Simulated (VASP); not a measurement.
# GdNi: structure and properties in VASP, part 5 of 14

Wanted: the relaxed cell of GdNi and its properties. The start is a cell from a database of measured crystal structures.

VASP 6.6.1, plane waves and PAW; the level of theory is named at each step.

Still holding for the runs below: A U on the itinerant d states of such a compound is hard to justify; it moves the bands at the Fermi level and favours large moments.

So far, largest spin moment in the PAW sphere (μB): step 2 (magnetic order: ferromagnetic) 7.01; step 3 (magnetic order: antiferromagnetic within the cell) 6.95; step 4 (magnetic order: antiferromagnetic, q = (0, 0, 1/2)) 6.96.

### 5. Magnetic order: antiferromagnetic, q = (1/2, 1/2, 1/2)

Level of this step: PBEsol, DFT+U (Gd f 7 eV, Ni d 3 eV), spin-polarised from an antiferromagnetic start; plane waves and PAW (Gd, Ni) (VASP).

Next, a pattern with opposite moments, which needs a doubled cell; q is given in the reciprocal vectors of the primitive cell.

The input, INCAR:

```
SYSTEM = GdNi
PREC = Accurate
ENCUT = 450
EDIFF = 1E-06
NELM = 150
ISMEAR = 1
SIGMA = 0.2
LREAL = .FALSE.
ALGO = Normal
GGA = PS
NBANDS = 73
ISPIN = 2
MAGMOM = 7 -7 7 -7 1 -1 1 -1
LDAU = .TRUE.
LDAUTYPE = 2
LDAUL = 3 2
LDAUU = 7 3
LDAUJ = 0 0
LDAUPRINT = 1
LASPH = .TRUE.
LMAXMIX = 6
AMIX = 0.2
BMIX = 1E-04
AMIX_MAG = 0.8
BMIX_MAG = 1E-04
LORBIT = 11
LWAVE = .FALSE.
LCHARG = .FALSE.
KPAR = 8
ISIF = 2
```

The input, POSCAR:

```
GdNi
1.0
    3.7780000000    -10.3650000000      0.0000000000
    3.7780000000      0.0000000000      0.0000000000
    1.8890000000     -5.1825000000      4.2210000000
Gd Ni
4 4
Direct
    0.2350000000      0.1400000000      0.2500000000
    0.7350000000      0.1400000000      0.2500000000
    0.2650000000      0.8600000000      0.7500000000
    0.7650000000      0.8600000000      0.7500000000
    0.9470000000      0.4280000000      0.2500000000
    0.4470000000      0.4280000000      0.2500000000
    0.5530000000      0.5720000000      0.7500000000
    0.0530000000      0.5720000000      0.7500000000
```

The input, KPOINTS:

```
Automatic mesh
0
Gamma
6 6 6
0 0 0
```

PAW data sets: Gd and Ni (PBE family, release 64).

Launch:

```
> mpirun -np 8 vasp_std
```

What it wrote:

```text
[... set-up lines as in an earlier step ...]
 entering main loop
       N       E                     dE             d eps       ncg     rms          rms(c)
DAV:   1     0.133094710208E+04    0.13309E+04   -0.26766E+04 29494   0.667E+03
DAV:   2     0.460283805531E+03   -0.87066E+03   -0.76824E+03 32944   0.126E+03
DAV:   3     0.635702115821E+02   -0.39671E+03   -0.36469E+03 26688   0.407E+02
DAV:   4    -0.194505032842E+02   -0.83021E+02   -0.80191E+02 31637   0.189E+02
DAV:   5    -0.354384344195E+02   -0.15988E+02   -0.15611E+02 39556   0.103E+02    0.410E+02
DAV:   6    -0.603314991576E+02   -0.24893E+02   -0.29031E+01 34656   0.237E+02    0.323E+02
DAV:   7    -0.644413994131E+02   -0.41099E+01   -0.33832E+01 39504   0.836E+01    0.179E+02
DAV:   8    -0.780628337958E+02   -0.13621E+02   -0.92833E+01 37311   0.101E+02    0.508E+01
DAV:   9    -0.628473645012E+02    0.15215E+02   -0.37502E+01 34561   0.183E+02    0.108E+02
DAV:  10    -0.656817100594E+02   -0.28343E+01   -0.26904E+01 36960   0.395E+01    0.114E+02
DAV:  11    -0.662647251279E+02   -0.58302E+00   -0.78517E+00 37872   0.212E+01    0.162E+02
DAV:  12    -0.661888370284E+02    0.75888E-01   -0.30796E+00 37168   0.156E+01    0.243E+02
DAV:  13    -0.666844272876E+02   -0.49559E+00   -0.24225E+00 34053   0.145E+01    0.283E+02
DAV:  14    -0.667108547465E+02   -0.26427E-01   -0.72876E-01 38136   0.633E+00    0.182E+02
DAV:  15    -0.662824766516E+02    0.42838E+00   -0.10884E+00 35800   0.915E+00    0.101E+02
DAV:  16    -0.663265464534E+02   -0.44070E-01   -0.32789E-01 36232   0.460E+00    0.537E+01
DAV:  17    -0.663136500388E+02    0.12896E-01   -0.80546E-02 34343   0.257E+00    0.279E+01
DAV:  18    -0.662949884265E+02    0.18662E-01   -0.69369E-02 35272   0.280E+00    0.449E+00
DAV:  19    -0.662951435244E+02   -0.15510E-03   -0.31356E-02 38443   0.128E+00    0.649E+00
DAV:  20    -0.662962265766E+02   -0.10831E-02   -0.13727E-02 36296   0.110E+00    0.319E+00
DAV:  21    -0.662961911611E+02    0.35416E-04   -0.75849E-03 37264   0.817E-01    0.948E-01
DAV:  22    -0.662966251918E+02   -0.43403E-03   -0.39103E-03 35552   0.500E-01    0.223E+00
DAV:  23    -0.662966666347E+02   -0.41443E-04   -0.23800E-03 32743   0.445E-01    0.189E+00
DAV:  24    -0.662968599396E+02   -0.19330E-03   -0.19602E-03 37280   0.294E-01    0.293E-01
DAV:  25    -0.662969209408E+02   -0.61001E-04   -0.62532E-04 33096   0.200E-01    0.920E-02
DAV:  26    -0.662969548717E+02   -0.33931E-04   -0.35424E-04 36248   0.170E-01    0.362E-01
DAV:  27    -0.662969723180E+02   -0.17446E-04   -0.18705E-04 35848   0.114E-01    0.385E-01
DAV:  28    -0.662969806607E+02   -0.83426E-05   -0.10004E-04 34896   0.781E-02    0.160E-01
DAV:  29    -0.662969854394E+02   -0.47787E-05   -0.54738E-05 31752   0.671E-02    0.412E-02
DAV:  30    -0.662969876384E+02   -0.21990E-05   -0.28623E-05 29216   0.505E-02    0.118E-02
DAV:  31    -0.662969892040E+02   -0.15656E-05   -0.18926E-05 27896   0.415E-02    0.639E-03
DAV:  32    -0.662969900669E+02   -0.86290E-06   -0.84527E-06 21128   0.311E-02
   1 F= -.66296990E+02 E0= -.66297062E+02  d E =0.215136E-03  mag=     0.0000
```

Run time: 10 min. Hardware: 8 MPI ranks of Intel Xeon 6975P-C (Granite Rapids), shared host; peak memory 8.9 GiB.

Parts of OUTCAR (step 5):

```text
   k-points           NKPTS =     68   k-points in BZ     NKDIM =     68   number of bands    NBANDS=     73

   ENCUT  =  450.0 eV  33.07 Ry    5.75 a.u.  19.08  6.53 12.01*2*pi/ulx,y,z

   NELECT =     112.0000    total number of electrons

atom =   1  type =  1  l = 3

 onsite density matrix

spin component  1

  0.9906  0.0000  0.0002 -0.0000 -0.0000 -0.0000 -0.0000
  0.0000  0.9906  0.0000  0.0000 -0.0000 -0.0000  0.0000
  0.0002  0.0000  0.9904 -0.0000  0.0000 -0.0000  0.0000
 -0.0000  0.0000 -0.0000  0.9908 -0.0000 -0.0002 -0.0000
 -0.0000 -0.0000  0.0000 -0.0000  0.9904 -0.0000 -0.0000
 -0.0000 -0.0000 -0.0000 -0.0002 -0.0000  0.9907 -0.0000
 -0.0000  0.0000  0.0000 -0.0000 -0.0000 -0.0000  0.9905

spin component  2

  0.0024  0.0000  0.0006  0.0000  0.0000  0.0001  0.0000
  0.0000  0.0028  0.0000  0.0000  0.0001 -0.0000 -0.0000
  0.0006  0.0000  0.0021  0.0001 -0.0000 -0.0000  0.0000
  0.0000  0.0000  0.0001  0.0025  0.0000 -0.0004 -0.0000
  0.0000  0.0001 -0.0000  0.0000  0.0029  0.0000  0.0005
  0.0001 -0.0000 -0.0000 -0.0004  0.0000  0.0032  0.0000
  0.0000 -0.0000  0.0000 -0.0000  0.0005  0.0000  0.0027

 occupancies and eigenvectors

  o =  0.0016  v =  0.0000  0.0000  0.0000  0.0000  0.0000  0.0000  0.0000 -0.6220 -0.0000  0.7815 -0.0234  0.0000  0.0438 -0.0000      0.0000  0.0000  0.0000  0.0000  0.0000  0.0000  0.0000  0.0000  0.0000  0.0000  0.0000  0.0000  0.0000  0.0000
  o =  0.0022  v =  0.0000  0.0000  0.0000  0.0000  0.0000  0.0000  0.0000 -0.0000  0.0991  0.0000  0.0000 -0.6504  0.0000  0.7531      0.0000  0.0000  0.0000  0.0000  0.0000  0.0000  0.0000  0.0000  0.0000  0.0000  0.0000  0.0000  0.0000  0.0000
  o =  0.0023  v =  0.0000  0.0000  0.0000  0.0000  0.0000  0.0000  0.0000  0.0910  0.0000  0.0679 -0.9078 -0.0000 -0.4037  0.0000      0.0000  0.0000  0.0000  0.0000  0.0000  0.0000  0.0000  0.0000  0.0000  0.0000  0.0000  0.0000  0.0000  0.0000
  o =  0.0028  v =  0.0000  0.0000  0.0000  0.0000  0.0000  0.0000  0.0000 -0.7713  0.0000 -0.6200 -0.1393  0.0000  0.0350 -0.0000      0.0000  0.0000  0.0000  0.0000  0.0000  0.0000  0.0000  0.0000  0.0000  0.0000  0.0000  0.0000  0.0000  0.0000
  o =  0.0028  v =  0.0000  0.0000  0.0000  0.0000  0.0000  0.0000  0.0000 -0.0000 -0.9933 -0.0000 -0.0000 -0.0197  0.0000  0.1137      0.0000  0.0000  0.0000  0.0000  0.0000  0.0000  0.0000  0.0000  0.0000  0.0000  0.0000  0.0000  0.0000  0.0000
  o =  0.0033  v =  0.0000  0.0000  0.0000  0.0000  0.0000  0.0000  0.0000 -0.0000 -0.0591 -0.0000 -0.0000 -0.7594  0.0000 -0.6480      0.0000  0.0000  0.0000  0.0000  0.0000  0.0000  0.0000  0.0000  0.0000  0.0000  0.0000  0.0000  0.0000  0.0000
  o =  0.0034  v =  0.0000  0.0000  0.0000  0.0000  0.0000  0.0000  0.0000 -0.0996  0.0000 -0.0163  0.3949 -0.0000 -0.9132 -0.0000      0.0000  0.0000  0.0000  0.0000  0.0000  0.0000  0.0000  0.0000  0.0000  0.0000  0.0000  0.0000  0.0000  0.0000
  o =  0.9903  v = -0.5836 -0.0000  0.8107  0.0294 -0.0000 -0.0363  0.0000  0.0000  0.0000  0.0000  0.0000  0.0000  0.0000  0.0000      0.0000  0.0000  0.0000  0.0000  0.0000  0.0000  0.0000  0.0000  0.0000  0.0000  0.0000  0.0000  0.0000  0.0000
  o =  0.9904  v =  0.0000  0.0335  0.0000  0.0000  0.9765  0.0000  0.2128  0.0000  0.0000  0.0000  0.0000  0.0000  0.0000  0.0000      0.0000  0.0000  0.0000  0.0000  0.0000  0.0000  0.0000  0.0000  0.0000  0.0000  0.0000  0.0000  0.0000  0.0000
  o =  0.9905  v =  0.0000 -0.0582 -0.0000 -0.0000 -0.2106 -0.0000  0.9758  0.0000  0.0000  0.0000  0.0000  0.0000  0.0000  0.0000      0.0000  0.0000  0.0000  0.0000  0.0000  0.0000  0.0000  0.0000  0.0000  0.0000  0.0000  0.0000  0.0000  0.0000
  o =  0.9906  v =  0.2956 -0.0000  0.2270  0.5398 -0.0000  0.7548  0.0000  0.0000  0.0000  0.0000  0.0000  0.0000  0.0000  0.0000      0.0000  0.0000  0.0000  0.0000  0.0000  0.0000  0.0000  0.0000  0.0000  0.0000  0.0000  0.0000  0.0000  0.0000
[...]
o =  0.8245  v =  0.0000  0.7470 -0.4801 -0.0000  0.4598  0.0000  0.0000  0.0000  0.0000  0.0000      0.0000  0.0000  0.0000  0.0000  0.0000  0.0000  0.0000  0.0000  0.0000  0.0000
  o =  0.8359  v =  0.0000  0.0000  0.0000  0.0000  0.0000  0.0000  0.2984 -0.6170  0.0000  0.7282      0.0000  0.0000  0.0000  0.0000  0.0000  0.0000  0.0000  0.0000  0.0000  0.0000
  o =  0.8395  v =  0.0000 -0.6640 -0.5059  0.0000  0.5506  0.0000  0.0000  0.0000  0.0000  0.0000      0.0000  0.0000  0.0000  0.0000  0.0000  0.0000  0.0000  0.0000  0.0000  0.0000
  o =  0.8670  v =  0.9916 -0.0000  0.0000 -0.1295  0.0000  0.0000  0.0000  0.0000  0.0000  0.0000      0.0000  0.0000  0.0000  0.0000  0.0000  0.0000  0.0000  0.0000  0.0000  0.0000
  o =  0.8687  v =  0.0000  0.0000  0.0000  0.0000  0.0000  0.0000 -0.0316  0.7561 -0.0000  0.6537      0.0000  0.0000  0.0000  0.0000  0.0000  0.0000  0.0000  0.0000  0.0000  0.0000
  o =  0.8721  v =  0.0000  0.0000  0.0000  0.0000  0.0000 -0.9710  0.0000 -0.0000 -0.2390  0.0000      0.0000  0.0000  0.0000  0.0000  0.0000  0.0000  0.0000  0.0000  0.0000  0.0000
  o =  0.8747  v =  0.0000  0.0317  0.7166  0.0000  0.6967  0.0000  0.0000  0.0000  0.0000  0.0000      0.0000  0.0000  0.0000  0.0000  0.0000  0.0000  0.0000  0.0000  0.0000  0.0000
  o =  0.8814  v =  0.0000  0.0000  0.0000  0.0000  0.0000  0.2390  0.0000 -0.0000 -0.9710  0.0000      0.0000  0.0000  0.0000  0.0000  0.0000  0.0000  0.0000  0.0000  0.0000  0.0000
  o =  0.8832  v =  0.1295  0.0000 -0.0000  0.9916 -0.0000  0.0000  0.0000  0.0000  0.0000  0.0000      0.0000  0.0000  0.0000  0.0000  0.0000  0.0000  0.0000  0.0000  0.0000  0.0000

 E-fermi :   4.6414

 spin component 1
 k-point     1 :       0.0000    0.0000    0.0000
  band No.  band energies     occupation
    ...
     52       3.1290      1.00000
     53       3.3309      1.00000
     54       3.4283      1.00000
     55       4.3396      1.02724
     56       4.3508      1.02969
     57       5.5067     -0.00000
     58       5.8164     -0.00000
     59       5.8394     -0.00000
     60       6.4109     -0.00000
     61       6.6861     -0.00000
    ...

 k-point     2 :       0.1667    0.0000    0.0000
  band No.  band energies     occupation
    ...
     52       3.1984      1.00000
     53       3.3525      1.00000
     54       3.4152      1.00000
     55       4.2290      1.00651
     56       4.6099      0.63181
     57       5.3676     -0.00000
     58       5.7800     -0.00000
     59       5.8598     -0.00000
     60       6.3119     -0.00000
     61       6.6042     -0.00000
    ...

  Total       -4.6090947     -5.1180097     -5.0717005      0.0000000      0.1070998      0.0000000
  in kB      -44.6765471    -49.6095253    -49.1606444      0.0000000      1.0381320      0.0000000
  external PRESSURE =     -47.8155723 kB  Pullay stress =       0.0000000 kB

 POSITION                                       TOTAL-FORCE (eV/Angst)
 -----------------------------------------------------------------------------------
      1.88900     -3.73140      1.05525        -0.000000     -0.296706     -0.012877
      3.77800     -8.91390      1.05525        -0.000000     -0.296706     -0.012877
      5.66700     -6.63360      3.16575         0.000000      0.296706      0.012877
      7.55600    -11.81610      3.16575         0.000000      0.296706      0.012877
      5.66700    -11.11128      1.05525        -0.000000      0.082169      0.003131
      3.77800     -5.92878      1.05525        -0.000000      0.082169      0.003131
      5.66700     -9.61872      3.16575         0.000000     -0.082169     -0.003131
      3.77800     -4.43622      3.16575         0.000000     -0.082169     -0.003131
 -----------------------------------------------------------------------------------
    total drift:                               -0.000000     -0.000000      0.000000

  FREE ENERGIE OF THE ION-ELECTRON SYSTEM (eV)
  ---------------------------------------------------
  free  energy   TOTEN  =       -66.2969900669 eV

  energy  without entropy=      -66.2972052033  energy(sigma->0) =      -66.29706178

 magnetization (x)
# of ion       s       p       d       f       tot
--------------------------------------------------
    1        0.005  -0.067   0.106   6.911   6.955
    2       -0.005   0.067  -0.106  -6.911  -6.955
    3        0.005  -0.067   0.106   6.911   6.955
    4       -0.005   0.067  -0.106  -6.911  -6.955
    5        0.000   0.001  -0.022   0.000  -0.020
    6       -0.000  -0.001   0.022   0.000   0.020
    7        0.000   0.001  -0.022   0.000  -0.020
    8       -0.000  -0.001   0.022   0.000   0.020
--------------------------------------------------
tot          0.000   0.000   0.000   0.000   0.000

[... 2 parts as in an earlier step ...]

[... 13 further parts left out ...]
```

This step gave:

```
SCF cycles              : 32
irreducible k-points    : 68
free energy (TOTEN)     : -66.2970 eV
energy at zero smearing : -66.2971 eV
Fermi energy            : 4.641 eV
pressure                : -4.782 GPa
```

Force by atom:

| atom | x (eV/Å) | y (eV/Å) | z (eV/Å) | size |
| --- | --- | --- | --- | --- |
| Gd1 | 0.000 | -0.297 | -0.013 | 0.297 |
| Gd2 | 0.000 | -0.297 | -0.013 | 0.297 |
| Gd3 | 0.000 | 0.297 | 0.013 | 0.297 |
| Gd4 | 0.000 | 0.297 | 0.013 | 0.297 |
| Ni5 | 0.000 | 0.082 | 0.003 | 0.082 |
| Ni6 | 0.000 | 0.082 | 0.003 | 0.082 |
| Ni7 | 0.000 | -0.082 | -0.003 | 0.082 |
| Ni8 | 0.000 | -0.082 | -0.003 | 0.082 |

The energy lies +7.5 meV an atom from the first pattern. The run ends antiferromagnetic with a largest moment of 6.96 μB, and the mesh shows no gap.

(Part 5 of 14 ends here.)

[Lines on the potential files, build, host, timing and source positions are cut from VASP's logs without a mark.]

[Logs are printed without paths, hosts, clocks, repeated set-up lines and the standing remarks that a program may print on its own settings, such as how far it seeks lower states.]

[Hosts, paths, dates, database ids (printed as entryN), source tags and the programs' standing remarks are cut or masked in the printed files.]

[A measured line is paired with the nearest computed mode of its activity, which favours agreement.]

[In band tables of VASP the shares of atoms and orbitals are scaled to a sum of 1 inside the atoms' spheres.]
